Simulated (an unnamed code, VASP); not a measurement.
# HfSeS in two plane-wave programs, part 2 of 2

Wanted: the spread between two codes on one cell, functional and k mesh. The cell is taken from a series of runs on this material, whose earlier steps may have relaxed, scaled, displaced or heated it; both programs get it as it stands.

VASP 6.6.1 and the unnamed code.

So far: Starting point; the unnamed code: zone-centre phonons, LDA.

### Step 3. VASP: zone-centre phonons, LDA

Level of this step: LDA; plane waves and PAW (Hf_pv, S, Se) (VASP).

The same cell, functional (in two slightly different forms), mesh and smearing now go to VASP, with its own data sets.

Lines of VASP's logs that name or quote its potential files are left out.

INCAR reads:

```
SYSTEM = HfSeS
PREC = Accurate
ENCUT = 500
EDIFF = 1E-08
NELM = 120
ISMEAR = 0
SIGMA = 0.02
LREAL = .FALSE.
ALGO = Normal
GGA = PW92
NBANDS = 17
LASPH = .TRUE.
LORBIT = 11
LWAVE = .FALSE.
LCHARG = .FALSE.
ISIF = 2
IBRION = 8
GGA_COMPAT = .FALSE.
EFERMI = MIDGAP
NELMDL = -8
KPAR = 2
```

POSCAR reads:

```
HfSeS
1.0
    3.5466921255      0.0000000000      0.0000000000
   -1.7733460627      3.0715254801      0.0000000000
    0.0000000000      0.0000000000     30.0000000000
Hf S Se
1 1 1
Direct
    0.0000000000      0.0000000000      0.3347233286
    0.3333333333      0.6666666667      0.3819666858
    0.6666666667      0.3333333333      0.2799766522
```

KPOINTS reads:

```
Automatic mesh
0
Gamma
12 12 1
0 0 0
```

PAW data sets: Hf_pv, S and Se (LDA family, release 64).

Started as:

```
mpirun -np 2 vasp_std
```

Numbers of over 12 decimals in the logs are rounded to 6 here.

What it wrote:

```text
[banner, memory and clock lines left out]
running    2 mpi-ranks, on    1 nodes
 distrk:  each k-point on    1 cores,    2 groups
 distr:  one band on    1 cores,    1 groups

 POSCAR found type information on POSCAR HfS Se
 POSCAR found :  3 types and       3 ions
|                                                                             |
|               ----> ADVICE to this user running VASP <----                  |
|                                                                             |
|     You enforced a specific xc type in the INCAR file but a different       |
|     [... a line on the potential file left out ...]
|     I HOPE YOU KNOW WHAT YOU ARE DOING!                                     |
|                                                                             |

 LDA part: xc-table for (Slater(with rela. corr.)+PW92), standard interpolation
 POSCAR, INCAR and KPOINTS ok, starting setup
 FFT: planning ... GRIDC
 FFT: planning ... GRID_SOFT
 FFT: planning ... GRID
 WAVECAR not read
 entering main loop
       N       E                     dE             d eps       ncg     rms          rms(c)
DAV:   1     0.110598726687E+03    0.11060E+03   -0.90761E+03   806   0.893E+02
DAV:   2    -0.114840581553E+02   -0.12208E+03   -0.11918E+03   886   0.169E+02
DAV:   3    -0.250026286716E+02   -0.13519E+02   -0.13472E+02   909   0.564E+01
DAV:   4    -0.252096402927E+02   -0.20701E+00   -0.20644E+00   947   0.849E+00
DAV:   5    -0.252148818128E+02   -0.52415E-02   -0.52385E-02   906   0.126E+00
DAV:   6    -0.252151131186E+02   -0.23131E-03   -0.23122E-03   956   0.267E-01
DAV:   7    -0.252151243167E+02   -0.11198E-04   -0.11197E-04   955   0.542E-02
DAV:   8    -0.252151247953E+02   -0.47863E-06   -0.47857E-06   988   0.105E-02    0.553E+01
DAV:   9    -0.239164761736E+02    0.12986E+01   -0.37933E+00   759   0.921E+00    0.392E+01
DAV:  10    -0.238444293907E+02    0.72047E-01   -0.17900E+00   907   0.756E+00    0.930E+00
DAV:  11    -0.237672741380E+02    0.77155E-01   -0.32266E-01   824   0.341E+00    0.246E+00
DAV:  12    -0.237652434421E+02    0.20307E-02   -0.36484E-02   946   0.108E+00    0.400E-01
DAV:  13    -0.237652139299E+02    0.29512E-04   -0.27446E-03   882   0.306E-01    0.177E-01
DAV:  14    -0.237653238111E+02   -0.10988E-03   -0.32230E-04   849   0.110E-01    0.208E-01
[...]
DAV:  24    -0.237666045066E+02   -0.64907E-05   -0.21736E-07   821   0.117E-03    0.691E-04
DAV:  25    -0.237666065060E+02   -0.19994E-05   -0.24036E-08   817   0.434E-04    0.538E-04
DAV:  26    -0.237666084067E+02   -0.19007E-05   -0.35764E-08   762   0.452E-04    0.414E-04
DAV:  27    -0.237666089085E+02   -0.50179E-06   -0.32700E-09   776   0.196E-04    0.199E-04
DAV:  28    -0.237666091345E+02   -0.22600E-06   -0.24710E-10   695   0.110E-04    0.937E-05
DAV:  29    -0.237666092041E+02   -0.69654E-07    0.24770E-10   681   0.534E-05    0.944E-05
DAV:  30    -0.237666092345E+02   -0.30397E-07    0.33814E-10   621   0.386E-05    0.205E-05
DAV:  31    -0.237666092405E+02   -0.59304E-08    0.44362E-10   611   0.181E-05
   1 F= -.23766609E+02 E0= -.23766609E+02  d E =-.320913E-19
 Linear response reoptimize wavefunctions to high precision
DAV:   1    -0.237666092425E+02   -0.20718E-08    0.45099E-10   656   0.897E-06
DAV:   2    -0.237666092425E+02    0.23647E-10    0.44916E-10   506   0.306E-06
 Linear response DOF=           6
 Linear response progress:
  Degree of freedom:   1/  6
       N       E                     dE             d eps       ncg     rms          rms(c)
RMM:   1    -0.215686952122E+00   -0.21569E+00    0.40011E+00  2735   0.122E+01
RMM:   2    -0.218018281477E+00   -0.23313E-02   -0.39569E-02  3908   0.128E+00    0.578E-01
RMM:   3    -0.217644491787E+00    0.37379E-03   -0.18015E-03  5215   0.198E-01    0.214E-01
RMM:   4    -0.217308833973E+00    0.33566E-03   -0.18679E-04  5463   0.710E-02    0.150E-01
RMM:   6    -0.216975206429E+00    0.24892E-04   -0.40329E-06  5874   0.113E-02    0.559E-03
RMM:   7    -0.216978551741E+00   -0.33453E-05   -0.25625E-07  5439   0.441E-03    0.488E-03
RMM:   8    -0.216976888320E+00    0.16634E-05   -0.19231E-07  5796   0.152E-03    0.267E-03
RMM:   9    -0.216976233179E+00    0.65514E-06    0.56445E-08  6108   0.660E-04    0.168E-04
RMM:  10    -0.216976166049E+00    0.67131E-07    0.11025E-07  6120   0.271E-04    0.752E-05
RMM:  11    -0.216976218378E+00   -0.52329E-07    0.40174E-08  6181   0.141E-04    0.707E-05
RMM:  12    -0.216976202746E+00    0.15632E-07    0.51441E-08  6022   0.813E-05    0.409E-05
RMM:  13    -0.216976190529E+00    0.12216E-07    0.29581E-08  5972   0.546E-05    0.319E-05
RMM:  14    -0.216976183705E+00    0.68239E-08    0.24092E-08  5941   0.377E-05    0.415E-05
 first order change of Fermi-energy  -0.12170E+00
 force on displaced ion       1 direction 1 :  -3.708   0.000  -0.000
 Linear response progress:
  Degree of freedom:   2/  6
       N       E                     dE             d eps       ncg     rms          rms(c)
RMM:   1    -0.275848465512E+00   -0.27585E+00    0.41317E+00   709   0.123E+01
RMM:   2    -0.279361151997E+00   -0.35127E-02   -0.41171E-02  1007   0.130E+00    0.550E-01
RMM:   3    -0.278305312817E+00    0.10558E-02   -0.25454E-03  1263   0.242E-01    0.280E-01
RMM:   4    -0.277858623091E+00    0.44669E-03   -0.31065E-04  1366   0.852E-02    0.191E-01
[...]
RMM:   6    -0.102270920339E+00    0.27965E-04   -0.27344E-06  4661   0.826E-03    0.622E-03
RMM:   7    -0.102304199409E+00   -0.33279E-04   -0.99781E-07  4292   0.481E-03    0.242E-03
RMM:   8    -0.102295956753E+00    0.82427E-05   -0.55775E-08  4614   0.123E-03    0.171E-03
RMM:   9    -0.102295939557E+00    0.17196E-07   -0.10374E-08  4714   0.295E-04    0.176E-03
RMM:  10    -0.102290050012E+00    0.58895E-05    0.15229E-08  4141   0.855E-04    0.335E-03
RMM:  11    -0.102290292605E+00   -0.24259E-06    0.29125E-08  4584   0.305E-04    0.254E-03
RMM:  12    -0.102290804900E+00   -0.51229E-06   -0.19304E-07  4421   0.127E-04    0.373E-04
RMM:  13    -0.102290935332E+00   -0.13043E-06    0.52749E-08  4919   0.603E-05    0.125E-04
RMM:  14    -0.102290947038E+00   -0.11705E-07    0.13492E-07  4803   0.350E-05    0.136E-05
RMM:  15    -0.102290971285E+00   -0.24247E-07    0.31368E-08  4864   0.258E-05    0.294E-06
RMM:  16    -0.102290972225E+00   -0.94029E-09    0.24544E-08  4051   0.223E-05    0.225E-06
 first order change of Fermi-energy   0.14174E-02
 force on displaced ion       2 direction 1 :  -5.515   0.001   0.001
 Linear response progress:
  Degree of freedom:   4/  6
       N       E                     dE             d eps       ncg     rms          rms(c)
RMM:   1    -0.145771093669E+00   -0.14577E+00    0.29129E-02  1582   0.192E+00
RMM:   2    -0.144559976857E+00    0.12111E-02   -0.32624E-03  1096   0.338E-01    0.637E-01
RMM:   3    -0.144480879225E+00    0.79098E-04   -0.79005E-04  1123   0.120E-01    0.341E-01
RMM:   4    -0.144599304746E+00   -0.11843E-03   -0.16950E-04  1148   0.559E-02    0.557E-02
RMM:   5    -0.144573877388E+00    0.25427E-04   -0.91912E-06  1164   0.144E-02    0.194E-02
RMM:   6    -0.144519217600E+00    0.54660E-04   -0.46585E-06  1074   0.870E-03    0.313E-03
RMM:   7    -0.144532653652E+00   -0.13436E-04   -0.35489E-07  1144   0.284E-03    0.261E-03
RMM:   8    -0.144542493234E+00   -0.98396E-05   -0.35603E-07  1113   0.216E-03    0.833E-04
RMM:   9    -0.144537942574E+00    0.45507E-05   -0.12095E-08  1111   0.654E-04    0.487E-04
RMM:  10    -0.144535569048E+00    0.23735E-05   -0.59743E-08  1162   0.641E-04    0.170E-04
RMM:  11    -0.144536050626E+00   -0.48158E-06   -0.44466E-09  1160   0.163E-04    0.101E-04
RMM:  12    -0.144535285289E+00    0.76534E-06   -0.30671E-08  1225   0.424E-04    0.133E-04
RMM:  13    -0.144534871276E+00    0.41401E-06    0.36652E-09  1216   0.132E-04    0.658E-05
RMM:  14    -0.144534746017E+00    0.12526E-06    0.27203E-08  1241   0.990E-05    0.412E-05
RMM:  15    -0.144534734349E+00    0.11668E-07    0.37497E-08  1267   0.755E-05    0.111E-05
RMM:  16    -0.144534719951E+00    0.14397E-07   -0.29540E-08  1274   0.682E-05    0.895E-06
RMM:  17    -0.144534716450E+00    0.35014E-08    0.21291E-09  1229   0.449E-05    0.940E-06
 first order change of Fermi-energy  -0.10400E+01
 force on displaced ion       2 direction 3 :  -0.000   0.000 -10.888
 Linear response progress:
  Degree of freedom:   5/  6
       N       E                     dE             d eps       ncg     rms          rms(c)
RMM:   1    -0.761572647914E-01   -0.76157E-01    0.59767E-02  6186   0.139E+00
RMM:   2    -0.779595841175E-01   -0.18023E-02   -0.23058E-03  4524   0.245E-01    0.359E-01
RMM:   3    -0.781394025272E-01   -0.17982E-03   -0.37066E-04  4377   0.869E-02    0.228E-01
RMM:   4    -0.786067674114E-01   -0.46736E-03   -0.22244E-04  4343   0.749E-02    0.283E-02
RMM:   5    -0.784760358541E-01    0.13073E-03   -0.18791E-05  4329   0.216E-02    0.172E-02
RMM:   6    -0.784654229835E-01    0.10613E-04   -0.21214E-06  4725   0.647E-03    0.870E-03
RMM:   7    -0.784820601927E-01   -0.16637E-04   -0.38994E-07  4342   0.326E-03    0.344E-03
RMM:   8    -0.784794944004E-01    0.25658E-05    0.32894E-09  4705   0.851E-04    0.239E-03
RMM:   9    -0.784793363324E-01    0.15807E-06   -0.26469E-08  4600   0.295E-04    0.652E-04
RMM:  10    -0.784785574036E-01    0.77893E-06   -0.14800E-08  4354   0.313E-04    0.142E-04
RMM:  11    -0.784784749256E-01    0.82478E-07   -0.88130E-08  4725   0.824E-05    0.342E-05
RMM:  12    -0.784785126496E-01   -0.37724E-07   -0.19264E-08  4862   0.349E-05    0.136E-05
RMM:  13    -0.784785343302E-01   -0.21681E-07   -0.52974E-09  4797   0.178E-05    0.455E-06
RMM:  14    -0.784785432528E-01   -0.89226E-08    0.43835E-09  4402   0.124E-05    0.503E-06
 first order change of Fermi-energy   0.12024E+00
 force on displaced ion       3 direction 1 :  -3.716   0.000  -0.001
 Linear response progress:
  Degree of freedom:   6/  6
       N       E                     dE             d eps       ncg     rms          rms(c)
RMM:   1    -0.123363234669E+00   -0.12336E+00    0.72043E-02  1582   0.144E+00
RMM:   2    -0.123233704453E+00    0.12953E-03   -0.22644E-03  1136   0.241E-01    0.600E-01
RMM:   3    -0.123121214082E+00    0.11249E-03   -0.35409E-04  1139   0.845E-02    0.353E-01
RMM:   4    -0.123204071776E+00   -0.82858E-04   -0.13791E-04  1079   0.517E-02    0.412E-02
RMM:   5    -0.123190845232E+00    0.13227E-04   -0.67245E-06  1125   0.133E-02    0.172E-02
RMM:   6    -0.123144162582E+00    0.46683E-04   -0.61327E-06  1093   0.990E-03    0.301E-03
RMM:   7    -0.123156589222E+00   -0.12427E-04   -0.36043E-07  1119   0.287E-03    0.283E-03
RMM:   8    -0.123162433496E+00   -0.58443E-05   -0.17776E-07  1107   0.166E-03    0.623E-04
RMM:   9    -0.123160873535E+00    0.15600E-05   -0.23087E-08  1107   0.583E-04    0.664E-04
RMM:  10    -0.123162002174E+00   -0.11286E-05   -0.41196E-08  1195   0.495E-04    0.804E-04
RMM:  11    -0.123161945630E+00    0.56544E-07   -0.17472E-08  1133   0.186E-04    0.906E-05
RMM:  12    -0.123162185515E+00   -0.23989E-06   -0.37942E-08  1206   0.163E-04    0.112E-04
RMM:  13    -0.123162505585E+00   -0.32007E-06   -0.51680E-08  1248   0.176E-04    0.324E-04
RMM:  14    -0.123162640760E+00   -0.13518E-06    0.71000E-09  1238   0.792E-05    0.164E-04
RMM:  15    -0.123162655001E+00   -0.14240E-07    0.65567E-08  1245   0.565E-05    0.330E-05
RMM:  16    -0.123162681043E+00   -0.26043E-07    0.82190E-09  1249   0.389E-05    0.205E-05
RMM:  17    -0.123162702496E+00   -0.21453E-07   -0.29696E-09  1200   0.248E-05    0.361E-05
RMM:  18    -0.123162715812E+00   -0.13316E-07   -0.53738E-09  1190   0.234E-05    0.112E-05
RMM:  19    -0.123162716435E+00   -0.62296E-09   -0.56042E-09  1132   0.163E-05    0.430E-06
 first order change of Fermi-energy  -0.75829E+00
 force on displaced ion       3 direction 3 :   0.000  -0.000 -11.185
 Linear response finished
```

From OUTCAR (step 3):

```text
ion  position               nearest neighbor table
   1  0.000  0.000  0.335-   2 2.49   2 2.49   2 2.49   3 2.62   3 2.62   3 2.62
   2  0.333  0.667  0.382-   1 2.49   1 2.49   1 2.49
   3  0.667  0.333  0.280-   1 2.62   1 2.62   1 2.62

  LATTYP: Found a hexagonal cell.
 ALAT       =     3.5466921255
 C/A-ratio  =     8.4585858988

 Subroutine GETGRP returns: Found  6 space group operations
 (whereof  6 operations were pure point group operations)

The static configuration has the point symmetry C_3v.

 Found     19 irreducible k-points:

   k-points           NKPTS =     19   k-points in BZ     NKDIM =     19   number of bands    NBANDS=     17

   dimension x,y,z NGX =    28 NGY =   28 NGZ =  224
   dimension x,y,z NGXF=    56 NGYF=   56 NGZF=  448

   ENCUT  =  500.0 eV  36.75 Ry    6.06 a.u.   6.47  6.47 54.70*2*pi/ulx,y,z

   NELECT =      22.0000    total number of electrons

 k-points in reciprocal lattice and weights: Automatic mesh
   0.00000000  0.00000000  0.00000000       0.007
   0.08333333  0.00000000  0.00000000       0.042
   0.16666667  0.00000000  0.00000000       0.042
   0.25000000  0.00000000  0.00000000       0.042
   0.33333333 -0.00000000  0.00000000       0.042
   0.41666667 -0.00000000  0.00000000       0.042
   0.50000000  0.00000000  0.00000000       0.021
   0.08333333  0.08333333  0.00000000       0.042
   0.16666667  0.08333333  0.00000000       0.083
[...]
0.33333333  0.25000000  0.00000000       0.083
   0.33333333  0.33333333  0.00000000       0.014

 average (electrostatic) potential at core
       1 -46.5956       2 -95.3317       3 -67.3676

  Total        1.3499671      1.3499671     -0.0890221      0.0000000      0.0000000     -0.0000000
  in kB        6.6181240      6.6181240     -0.4364249      0.0000000      0.0000000     -0.0000000
  external PRESSURE =       4.2666077 kB  Pullay stress =       0.0000000 kB

  energy-cutoff  :      500.00
  volume of cell :      326.81
      direct lattice vectors                 reciprocal lattice vectors
     3.546692125  0.000000000  0.000000000     0.281952863  0.162785562  0.000000000
    -1.773346063  3.071525480  0.000000000     0.000000000  0.325571123  0.000000000
     0.000000000  0.000000000 30.000000000     0.000000000  0.000000000  0.033333333

 POSITION                                       TOTAL-FORCE (eV/Angst)
 -----------------------------------------------------------------------------------
      0.00000      0.00000     10.04170        -0.000000      0.000000      0.024151
     -0.00000      2.04768     11.45900        -0.000000      0.000000     -0.037289
      1.77335      1.02384      8.39930         0.000000     -0.000000      0.013138
 -----------------------------------------------------------------------------------
    total drift:                               -0.000000      0.000000      0.000033

 Eigenvectors and eigenvalues of the dynamical matrix
 ----------------------------------------------------

   1 f  =    9.763327 THz    61.344794 2PiTHz  325.669542 cm-1    40.377859 meV
             X         Y         Z           dx          dy          dz
      0.000000  0.000000 10.041700    -0.000000    0.000000    0.384608
     -0.000000  2.047684 11.459001    -0.000000   -0.000000   -0.923025
      1.773346  1.023842  8.399300     0.000000   -0.000000    0.010060

   2 f  =    6.961982 THz    43.743420 2PiTHz  232.226709 cm-1    28.792429 meV
             X         Y         Z           dx          dy          dz
      0.000000  0.000000 10.041700    -0.105175   -0.140746    0.000000
     -0.000000  2.047684 11.459001     0.555618    0.743528   -0.000000
      1.773346  1.023842  8.399300    -0.196341   -0.262744    0.000000

   3 f  =    6.961982 THz    43.743420 2PiTHz  232.226709 cm-1    28.792429 meV
             X         Y         Z           dx          dy          dz
      0.000000  0.000000 10.041700    -0.140746    0.105175    0.000000
     -0.000000  2.047684 11.459001     0.743528   -0.555618   -0.000000
      1.773346  1.023842  8.399300    -0.262744    0.196341   -0.000000

   4 f  =    6.897954 THz    43.341122 2PiTHz  230.090970 cm-1    28.527632 meV
             X         Y         Z           dx          dy          dz
      0.000000  0.000000 10.041700     0.000000    0.000000    0.485170
     -0.000000  2.047684 11.459001    -0.000000    0.000000    0.192866
      1.773346  1.023842  8.399300     0.000000   -0.000000   -0.852885

   5 f  =    3.185671 THz    20.016162 2PiTHz  106.262553 cm-1    13.174871 meV
             X         Y         Z           dx          dy          dz
      0.000000  0.000000 10.041700     0.355607    0.475882    0.000000
     -0.000000  2.047684 11.459001    -0.099192   -0.132741    0.000000
      1.773346  1.023842  8.399300    -0.471189   -0.630556    0.000000

   6 f  =    3.185671 THz    20.016162 2PiTHz  106.262553 cm-1    13.174871 meV
             X         Y         Z           dx          dy          dz
      0.000000  0.000000 10.041700     0.475882   -0.355607   -0.000000
     -0.000000  2.047684 11.459001    -0.132741    0.099192   -0.000000
      1.773346  1.023842  8.399300    -0.630556    0.471189   -0.000000

   7 f/i=    0.001974 THz     0.012404 2PiTHz    0.065853 cm-1     0.008165 meV
             X         Y         Z           dx          dy          dz
      0.000000  0.000000 10.041700    -0.000000    0.000000   -0.785294
     -0.000000  2.047684 11.459001    -0.000000    0.000000   -0.332907
      1.773346  1.023842  8.399300    -0.000000    0.000000   -0.522002

   8 f/i=    0.002516 THz     0.015806 2PiTHz    0.083913 cm-1     0.010404 meV
             X         Y         Z           dx          dy          dz
      0.000000  0.000000 10.041700     0.001709   -0.784988   -0.000000
     -0.000000  2.047684 11.459001     0.000725   -0.333160   -0.000000
      1.773346  1.023842  8.399300     0.001137   -0.522297   -0.000000

   9 f/i=    0.002516 THz     0.015806 2PiTHz    0.083913 cm-1     0.010404 meV
             X         Y         Z           dx          dy          dz
      0.000000  0.000000 10.041700    -0.784988   -0.001709    0.000000
     -0.000000  2.047684 11.459001    -0.333160   -0.000725    0.000000
      1.773346  1.023842  8.399300    -0.522297   -0.001137    0.000000

 ELASTIC MODULI CONTR FROM IONIC RELAXATION (kBar)
 Direction    XX          YY          ZZ          XY          YZ          ZX
 --------------------------------------------------------------------------------
 XX        -102.7216    -56.1588   -152.3151     -0.0000     62.5483      0.0000
 YY         -56.1588   -102.7216   -152.3151     -0.0000    -62.5483     -0.0000
 ZZ        -152.3151   -152.3151   -295.9974     -0.0000      0.0000     -0.0000
 XY          -0.0000     -0.0000     -0.0000    -23.2814     -0.0000     58.2048
 YZ          62.5483    -62.5483      0.0000     -0.0000   -173.4760     -0.0000
 ZX           0.0000     -0.0000     -0.0000     58.2048     -0.0000   -148.4594
 --------------------------------------------------------------------------------
```

### Step 4. Side by side

Known differences besides the potentials themselves: the unnamed code cuts the interaction across the vacuum, VASP repeats the sheet without a dipole correction; the data sets hold 48 valence electrons in the unnamed code (on its PAW soft_1 files) and 22 in VASP; the cutoff is 420 eV in the unnamed code and 500 eV in VASP; VASP's log shows a relativistic correction to its local exchange, the unnamed code's none. Total energies have different zeros and are not compared.

Both answers:

```tsv
quantity	unnamed code	VASP	difference
optical mode 1 to 2 (cm⁻¹)	106.2	106.3	-0.01 %
optical mode 3 (cm⁻¹)	229.7	230.1	-0.16 %
optical mode 4 to 5 (cm⁻¹)	232.6	232.2	+0.16 %
optical mode 6 (cm⁻¹)	325.1	325.7	-0.17 %
```

Modes are paired by rising frequency, not by their patterns, so a pair may set unlike modes beside each other; they are those without the splitting of longitudinal modes. Where the cell holds vacuum, a pressure given here is an average over it and none of the material.

### Step 5. Outcome

* r.m.s. difference of the optical zone-centre modes, each program's sorted by frequency (zone-centre phonons, LDA): 0.34 cm⁻¹

In words: The r.m.s. difference of the optical zone-centre modes, each program's sorted by frequency is 0.34 cm⁻¹ (zone-centre phonons, LDA). The data sets hold unlike numbers of valence electrons (48 in the unnamed code and 22 in VASP), so part of the differences may come from the potentials. Such differences can come from data sets, numerical settings and the points named under the comparisons, not from the functional's error against experiment.

[Lines on the potential files, build, host, timing and source positions are cut from VASP's logs without a mark.]

[Logs are printed without paths, hosts, clocks, repeated set-up lines and the standing remarks that a program may print on its own settings, such as how far it seeks lower states.]

[Hosts, paths, dates, database ids (printed as entryN), source tags and the programs' standing remarks are cut or masked in the printed files.]

[VASP runs that did not converge can be left out without a line of their own.]
